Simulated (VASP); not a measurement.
Output of a VASP run:

### OUTCAR
```
 ion  position               nearest neighbor table
   1  0.000  0.000  0.277-   9 2.56   9 2.56  10 2.82  10 2.82   2 3.91   2 3.91   2 3.91   2 3.91
                             3 3.95
   2  0.500  0.500  0.337-  10 2.54  10 2.54   9 2.82   9 2.82  12 3.03  12 3.03   1 3.91   1 3.91
                             1 3.91   1 3.91   3 4.02   3 4.02   3 4.02   3 4.02   4 4.05
   3  0.000  0.000  0.405-  11 2.66  11 2.66  12 2.81  12 2.81   9 3.06   9 3.06   1 3.95   4 3.96
                             4 3.96   4 3.96   4 3.96   5 3.97   2 4.02   2 4.02   2 4.02   2 4.02
   4  0.500  0.500  0.468-  12 2.66  12 2.66  11 2.81  11 2.81  14 2.96  14 2.96   3 3.96   3 3.96
                             3 3.96   3 3.96   6 3.97   5 3.98   5 3.98   5 3.98   5 3.98   2 4.05
   5  0.000  0.000  0.532-  13 2.66  13 2.66  14 2.81  14 2.81  11 2.96  11 2.96   6 3.96   6 3.96
                             6 3.96   6 3.96   3 3.97   4 3.98   4 3.98   4 3.98   4 3.98   7 4.05
   6  0.500  0.500  0.595-  14 2.66  14 2.66  13 2.81  13 2.81  16 3.06  16 3.06   8 3.95   5 3.96
                             5 3.96   5 3.96   5 3.96   4 3.97   7 4.02   7 4.02   7 4.02   7 4.02
   7  0.000  0.000  0.663-  15 2.54  15 2.54  16 2.82  16 2.82  13 3.03  13 3.03   8 3.91   8 3.91
                             8 3.91   8 3.91   6 4.02   6 4.02   6 4.02   6 4.02   5 4.05
   8  0.500  0.500  0.723-  16 2.56  16 2.56  15 2.82  15 2.82   7 3.91   7 3.91   7 3.91   7 3.91
                             6 3.95
   9  0.500  0.000  0.330-   1 2.56   1 2.56   2 2.82   2 2.82   3 3.06   3 3.06
  10  0.000  0.500  0.286-   2 2.54   2 2.54   1 2.82   1 2.82
  11  0.500  0.000  0.462-   3 2.66   3 2.66   4 2.81   4 2.81   5 2.96   5 2.96
  12  0.000  0.500  0.411-   4 2.66   4 2.66   3 2.81   3 2.81   2 3.03   2 3.03
  13  0.500  0.000  0.589-   5 2.66   5 2.66   6 2.81   6 2.81   7 3.03   7 3.03
  14  0.000  0.500  0.538-   6 2.66   6 2.66   5 2.81   5 2.81   4 2.96   4 2.96
  15  0.500  0.000  0.714-   7 2.54   7 2.54   8 2.82   8 2.82
  16  0.000  0.500  0.670-   8 2.56   8 2.56   7 2.82   7 2.82   6 3.06   6 3.06
  LATTYP: Found a simple orthorhombic cell.
 ALAT       =     3.9700348338
 B/A-ratio  =     1.4142134063
 C/A-ratio  =     7.8290971601
 Subroutine PRICEL returns:
 Original cell was already a primitive cell.
 Subroutine GETGRP returns: Found  8 space group operations
The static configuration has the point symmetry C_2v.
 The point group associated with its full space group is D_2h.
The dynamic configuration has the point symmetry C_2v.
 Subroutine INISYM returns: Found  8 space group operations
 Subroutine IBZKPT returns following result:
 Found      9 irreducible k-points:

 Following reciprocal coordinates:
            Coordinates               Weight
  0.000000  0.000000  0.000000      1.000000
  0.200000  0.000000  0.000000      2.000000
  0.400000  0.000000  0.000000      2.000000
  0.000000  0.250000  0.000000      2.000000
  0.200000  0.250000  0.000000      4.000000
  0.400000  0.250000  0.000000      4.000000
  0.000000  0.500000  0.000000      1.000000
  0.200000  0.500000  0.000000      2.000000
  0.400000  0.500000  0.000000      2.000000
   k-points           NKPTS =      9   k-points in BZ     NKDIM =      9   number of bands    NBANDS=     76
   number of dos      NEDOS =    301   number of ions     NIONS =     16
   total plane-waves  NPLWV = 116640
   dimension x,y,z NGX =    24 NGY =   30 NGZ =  162
   dimension x,y,z NGXF=    48 NGYF=   60 NGZF=  324
   ions per type =               8   8
   PREC   = normal    normal or accurate (medium, high low for compatibility)
   ISTART =      1    job   : 0-new  1-cont  2-samecut
   ICHARG =      0    charge: 1-file 2-atom 10-const
   ISPIN  =      1    spin polarized calculation?
   LNONCOLLINEAR =      F non collinear calculations
   LSORBIT =      F    spin-orbit coupling
   INIWAV =      1    electr: 0-lowe 1-rand  2-diag
   ENCUT  =  450.0 eV  33.07 Ry    5.75 a.u.   6.87  9.71 53.76*2*pi/ulx,y,z
   NELM   =    100;   NELMIN=  4; NELMDL=  0     # of ELM steps
   EDIFF  = 0.1E-05   stopping-criterion for ELM
   LREAL  =      F    real-space projection
   NLSPLINE    = F    spline interpolate recip. space projectors
   LMAXMIX     =    4 max onsite mixed and CHGCAR
   VOSKOWN=      0    Vosko Wilk Nusair interpolation
   EDIFFG = 0.1E-04   stopping-criterion for IOM
   NSW    =      0    number of steps for IOM
   NBLOCK =      1;   KBLOCK =      1    inner block; outer block
   IBRION =     -1    ionic relax: 0-MD 1-quasi-New 2-CG
   NFREE  =      0    steps in history (QN), initial steepest desc. (CG)
   ISIF   =      2    stress and relaxation
   ISYM   =      2    0-nonsym 1-usesym 2-fastsym
   TEIN   =    0.0    initial temperature
   TEBEG  =    0.0;   TEEND  =   0.0 temperature during run
   SMASS  =  -3.00    Nose mass-parameter (am)
...
```

OSZICAR:
```
       N       E                     dE             d eps       ncg     rms          rms(c)
DAV:   1    -0.925848189453E+02   -0.92585E+02   -0.33094E-05  1596   0.262E-02    0.899E-03
DAV:   2    -0.925848172657E+02    0.16796E-05   -0.23687E-05  1464   0.149E-02    0.492E-03
DAV:   3    -0.925848166505E+02    0.61523E-06   -0.23257E-06  1148   0.715E-03    0.179E-03
DAV:   4    -0.925848164137E+02    0.23681E-06   -0.15754E-06  1068   0.603E-03
   1 F= -.92584816E+02 E0= -.92584816E+02  d E =-.371141E-15
```

**OUTCAR**
```
------------------------ aborting loop because EDIFF is reached ----------------------------------------
  FORCE on cell =-STRESS in cart. coord.  units (eV):
  Direction    XX          YY          ZZ          XY          YZ          ZX
  --------------------------------------------------------------------------------------
  Total        2.8879269     -8.1442177     -0.8714210      0.0000000      0.0000000      0.0000000
  in kB        6.6786270    -18.8343384     -2.0152505      0.0000000      0.0000000      0.0000000
  external PRESSURE =      -4.7236539 kB  Pullay stress =       0.0000000 kB
  volume of cell :      692.80
      direct lattice vectors                 reciprocal lattice vectors
     3.970034834  0.000000000  0.000000000     0.251886959  0.000000000  0.000000000
     0.000000000  5.614476486  0.000000000     0.000000000  0.178110996  0.000000000
     0.000000000  0.000000000 31.081788443     0.000000000  0.000000000  0.032173181
  FREE ENERGIE OF THE ION-ELECTRON SYSTEM (eV)
  ---------------------------------------------------
  free  energy   TOTEN  =       -92.5848164137 eV

  energy  without entropy=      -92.5848164137  energy(sigma->0) =      -92.58481641

 total charge

# of ion       s       p       d       tot
------------------------------------------
    1        2.016   5.578   0.381   7.975
    2        2.018   5.613   0.383   8.014
    3        2.014   5.613   0.329   7.956
    4        2.015   5.618   0.338   7.971
    5        2.015   5.618   0.338   7.971
    6        2.014   5.613   0.329   7.956
    7        2.018   5.613   0.383   8.014
    8        2.016   5.578   0.381   7.975
    9        1.570   3.376   0.000   4.946
   10        1.573   3.354   0.000   4.927
   11        1.569   3.371   0.000   4.940
   12        1.569   3.366   0.000   4.935
   13        1.569   3.366   0.000   4.935
   14        1.569   3.371   0.000   4.940
   15        1.573   3.354   0.000   4.927
   16        1.570   3.376   0.000   4.946
--------------------------------------------------
tot         28.689  71.776   2.861 103.327
```
(Selected blocks of OUTCAR.)

**POSCAR**
```
BaO(110) slab
1
    3.9700348338     0.0000000000     0.0000000000
    0.0000000000     5.6144764856     0.0000000000
    0.0000000000     0.0000000000    31.0817884427
Ba O
8 8
Direct
  0.0000000000   0.0000000000   0.2773735280
  0.5000000000   0.5000000000   0.3373035965
  0.0000000000   0.0000000000   0.4045868894
  0.5000000000   0.5000000000   0.4676648039
  0.0000000000   0.0000000000   0.5323351961
  0.5000000000   0.5000000000   0.5954131106
  0.0000000000   0.0000000000   0.6626964035
  0.5000000000   0.5000000000   0.7226264720
  0.5000000000   0.0000000000   0.3295575065
  0.0000000000   0.5000000000   0.2863791297
  0.5000000000   0.0000000000   0.4617006163
  0.0000000000   0.5000000000   0.4108689102
  0.5000000000   0.0000000000   0.5891310898
  0.0000000000   0.5000000000   0.5382993837
  0.5000000000   0.0000000000   0.7136208703
  0.0000000000   0.5000000000   0.6704424935
```

Task: Write an INCAR and KPOINTS that could have produced this output.

Result: This is not unique; one that fits is the input of the run itself, PBE GGA, plane waves, VASP's PBE PAW potentials (set 64).

INCAR:
```
SYSTEM = BaO(110) slab
PREC = Normal
ENCUT = 450
EDIFF = 1E-6
NELM = 100
ALGO = Normal
LREAL = .FALSE.
LASPH = .TRUE.
ISMEAR = 0
SIGMA = 0.05
GGA = PE
LMAXMIX = 4
LWAVE = .FALSE.
LCHARG = .FALSE.
NELMIN = 4
LDIPOL = .TRUE.
IDIPOL = 3
DIPOL = 0.5 0.5 0.5
LVHAR = .TRUE.
LORBIT = 11
```

File KPOINTS:
```
Regular mesh
0
gamma
5 4 1
0 0 0
```

POTCAR, in this order: Ba_sv O (PBE.64 set). Program: vasp_std. Read from the step before: WAVECAR.

At this cut-off the stress carries a Pulay error, which pulls relaxed volumes low.

The cell is a thin slab with vacuum, built from BaO (rock salt): (110) face.
